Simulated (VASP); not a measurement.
Consider the following.

```
CELL_PARAMETERS angstrom
      0.00000     3.18558     3.18558
      3.18558     0.00000     3.18558
      3.18558     3.18558     0.00000
ATOMIC_POSITIONS crystal
  Y  0.00000 0.00000 0.00000
  Se 0.25000 0.25000 0.25000
```

Computed with r2SCAN meta-GGA, VASP's PBE PAW potentials (set 64) (plane waves; VASP). Run with 400 eV cut-off, 11×11×11 Γ-centred mesh, tetrahedra with Blöchl corrections, potentials Y_sv Se.

### Question
Tabulate the total density of states (states/eV per cell) against energy (eV; zero at the valence-band maximum or, without a gap, the Fermi level).

### Answer

```
E (eV) | DOS (states/eV)
    -9.91 |  0.00
    -9.70 |  0.00
    -9.50 |  0.00
    -9.19 |  0.00
    -8.98 |  0.00
    -8.77 |  0.00
    -8.56 |  0.00
    -8.36 |  0.00
    -8.15 |  0.00
    -7.84 |  0.00
    -7.63 |  0.00
    -7.42 |  0.00
    -7.22 |  0.00
    -7.01 |  0.00
    -6.70 |  0.00
    -6.49 |  0.00
    -6.29 |  0.00
    -6.08 |  0.00
    -5.87 |  0.00
    -5.56 | ####### 1.67
    -5.36 | ############################# 6.46
    -5.15 | ####### 1.55
    -4.94 | ####### 1.49
    -4.73 | ########################### 5.99
    -4.53 | ############################## 6.73
    -4.22 | ###### 1.33
    -4.01 |  0.00
    -3.80 |  0.00
    -3.60 |  0.00
    -3.39 |  0.00
    -3.08 |  0.00
    -2.87 |  0.00
    -2.66 |  0.00
    -2.46 |  0.00
    -2.25 |  0.00
    -1.94 |  0.00
    -1.73 |  0.00
    -1.52 |  0.00
    -1.32 |  0.00
    -1.11 |  0.00
    -0.90 |  0.05
    -0.59 | ###### 1.39
    -0.39 | ##### 1.17
    -0.18 | ##### 1.13
     0.03 | ##### 1.08
     0.24 | ##### 1.14
     0.55 | ##### 1.18
     0.75 | ##### 1.23
     0.96 | ################### 4.34
     1.17 | ################## 4.01
     1.38 | ############ 2.63
     1.69 | ############# 3.02
     1.89 | ########## 2.22
     2.10 | ### 0.61
     2.31 |  0.05
     2.51 | ### 0.61
     2.72 | ######## 1.87
     3.03 | ################## 4.05
     3.24 | ## 0.38
     3.45 | # 0.21
```
Within 2 eV below the Fermi level the largest weight inside VASP's projection spheres is Y d.

The structure was generated: YSe was put into the zinc blende type (F-43m), which need not be its known phase. It was relaxed first, which changed the volume by -30 %. The electron count is odd and the run is not spin-polarised, which forces a metal.
